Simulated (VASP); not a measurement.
Method: PBE GGA, VASP's PBE PAW potentials (set 64) (plane waves; VASP).

Input for VASP

**INCAR**
```
# general
SYSTEM  = Al, (111) planes slid
PREC    = Normal
ENCUT   = 400
LREAL   = Auto
LASPH   = .TRUE.
SYMPREC = 1E-4

# electronic loop
EDIFF   = 1E-6
NELM    = 100
NELMIN  = 4
ALGO    = Normal

# smearing
ISMEAR  = 1
SIGMA   = 0.1

# functional
GGA     = PE

# output
LWAVE   = .FALSE.
LCHARG  = .FALSE.
LORBIT  = 11
LVHAR   = .TRUE.
```

### KPOINTS
```
Automatic mesh
0
Gamma
14 14 2
0 0 0
```

**POSCAR**
```
Al, (111) planes slid
2.8637820
  1.0000000000   0.0000000000   0.0000000000
 -0.5000000000   0.8660254167   0.0000000000
  0.3125000436   0.1804219036   7.3484703095
Al
9
direct
  0.9999580000   0.9999790000   0.0001000000
  0.6203290000   0.3101640000   0.1112110000
  0.2406990000   0.6203500000   0.2223220000
  0.8610690000   0.9305350000   0.3334330000
  0.4814400000   0.2407200000   0.4445440000
  0.1018100000   0.5509050000   0.5556560000
  0.7221810000   0.8610900000   0.6667670000
  0.3425510000   0.1712750000   0.7778780000
  0.9629210000   0.4814610000   0.8889890000
```

POTCAR, in this order: Al (PBE.64 set). Program: vasp_std. Read from the step before: WAVECAR.

What VASP printed:

**OSZICAR**
```
       N       E                     dE             d eps       ncg     rms          rms(c)
DAV:   1    -0.336014449792E+02   -0.33601E+02   -0.13788E-03  4212   0.147E-01    0.341E-02
DAV:   2    -0.336054889966E+02   -0.40440E-02   -0.41534E-02  4960   0.816E-01    0.158E-01
DAV:   3    -0.336012173654E+02    0.42716E-02   -0.27511E-02  5158   0.676E-01    0.409E-03
DAV:   4    -0.336012496187E+02   -0.32253E-04   -0.33686E-04  4578   0.493E-02    0.202E-03
DAV:   5    -0.336012518022E+02   -0.21835E-05   -0.26785E-05  4432   0.106E-02    0.133E-03
DAV:   6    -0.336012527191E+02   -0.91696E-06   -0.11193E-05  2926   0.426E-03    0.920E-04
DAV:   7    -0.336012531161E+02   -0.39695E-06   -0.46071E-06  2564   0.258E-03
   1 F= -.33601253E+02 E0= -.33601222E+02  d E =-.926887E-04
```

### OUTCAR
```
------------------------ aborting loop because EDIFF is reached ----------------------------------------
  FORCE on cell =-STRESS in cart. coord.  units (eV):
  Direction    XX          YY          ZZ          XY          YZ          ZX
  --------------------------------------------------------------------------------------
  Total       -0.6232610     -0.4761444     -0.1920335     -0.1274067      0.0481435      0.0833870
  in kB       -6.6808709     -5.1038963     -2.0584492     -1.3657003      0.5160611      0.8938437
  external PRESSURE =      -4.6144055 kB  Pullay stress =       0.0000000 kB
  volume of cell :      149.47
      direct lattice vectors                 reciprocal lattice vectors
     2.863782000  0.000000000  0.000000000     0.349188590  0.201604124 -0.019799393
    -1.431891000  2.480108000  0.000000000     0.000000000  0.403208247 -0.009899693
     0.894932000  0.516689000 21.044417000     0.000000000  0.000000000  0.047518541
 POSITION                                       TOTAL-FORCE (eV/Angst)
 -----------------------------------------------------------------------------------
      1.43189      2.48011      0.00210         0.033305      0.019229      0.195962
      1.43189      0.82670      2.34037        -0.026214     -0.015134      0.033766
     -0.00000      1.65341      4.67864         0.006903      0.003986     -0.015292
      1.43189      2.48011      7.01690        -0.000734     -0.000424      0.005808
      1.43189      0.82670      9.35517        -0.000000     -0.000000      0.000000
      0.00000      1.65341     11.69346         0.000734      0.000424     -0.005808
      1.43189      2.48011     14.03172        -0.006903     -0.003986      0.015292
      1.43189      0.82670     16.36999         0.026214      0.015134     -0.033766
      2.86378      1.65341     18.70826        -0.033305     -0.019229     -0.195962
 -----------------------------------------------------------------------------------
    total drift:                                0.000087      0.000058     -0.000196
  FREE ENERGIE OF THE ION-ELECTRON SYSTEM (eV)
  ---------------------------------------------------
  free  energy   TOTEN  =       -33.6012531161 eV

  energy  without entropy=      -33.6011604274  energy(sigma->0) =      -33.60122222

 total charge

# of ion       s       p       d       tot
------------------------------------------
    1        0.434   0.337   0.000   0.771
    2        0.429   0.335   0.000   0.764
    3        0.427   0.338   0.000   0.766
    4        0.428   0.337   0.000   0.765
    5        0.428   0.337   0.000   0.765
    6        0.428   0.337   0.000   0.765
    7        0.427   0.338   0.000   0.766
    8        0.429   0.335   0.000   0.764
    9        0.434   0.337   0.000   0.771
--------------------------------------------------
tot          3.864   3.033   0.000   6.897
```
(Selected blocks of OUTCAR.)

The cell is a supercell, built from Al (fcc). VASP warned that the highest band is occupied, so more bands are needed.
